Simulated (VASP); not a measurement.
OSZICAR of a VASP run on Sr (fcc):

OSZICAR:
```
       N       E                     dE             d eps       ncg     rms          rms(c)
DAV:   1     0.300508959793E+02    0.30051E+02   -0.42835E+03   638   0.786E+02
DAV:   2    -0.477586943049E+00   -0.30528E+02   -0.30280E+02   737   0.148E+02
DAV:   3    -0.159848344375E+01   -0.11209E+01   -0.11187E+01   913   0.227E+01
DAV:   4    -0.163311250156E+01   -0.34629E-01   -0.34622E-01   905   0.371E+00
DAV:   5    -0.163464696069E+01   -0.15345E-02   -0.15343E-02   976   0.411E-01    0.111E+01
DAV:   6    -0.163463275830E+01    0.14202E-04   -0.62046E-03   787   0.106E+00    0.628E+00
DAV:   7    -0.163477425713E+01   -0.14150E-03   -0.10773E-02   695   0.137E+00    0.282E-01
DAV:   8    -0.163477267160E+01    0.15855E-05   -0.18796E-03   987   0.252E-01    0.127E-01
DAV:   9    -0.163478785248E+01   -0.15181E-04   -0.21071E-05   871   0.503E-02    0.361E-02
DAV:  10    -0.163480751961E+01   -0.19667E-04   -0.11226E-05   748   0.345E-02    0.371E-02
DAV:  11    -0.163480694755E+01    0.57206E-06   -0.61522E-07   862   0.785E-03    0.117E-02
DAV:  12    -0.163480591891E+01    0.10286E-05   -0.26112E-07   807   0.434E-03    0.409E-03
DAV:  13    -0.163480591200E+01    0.69059E-08   -0.89675E-09   378   0.873E-04
   1 F= -.16348059E+01 E0= -.16348059E+01  d E =0.000000E+00
```

Task: Which electronic solver shows in the log?

Result: It is blocked Davidson (ALGO = Normal, or the opening steps of other solvers). The INCAR had ALGO = Normal.

Task: Can the final energy be trusted as converged?

Result: Self-consistency was reached. It stopped with EDIFF = 1E-7, NELM = 100 (PBE GGA, plane waves, VASP's PBE PAW potentials (set 64)).

The compound is Sr in the fcc structure. It was relaxed first.
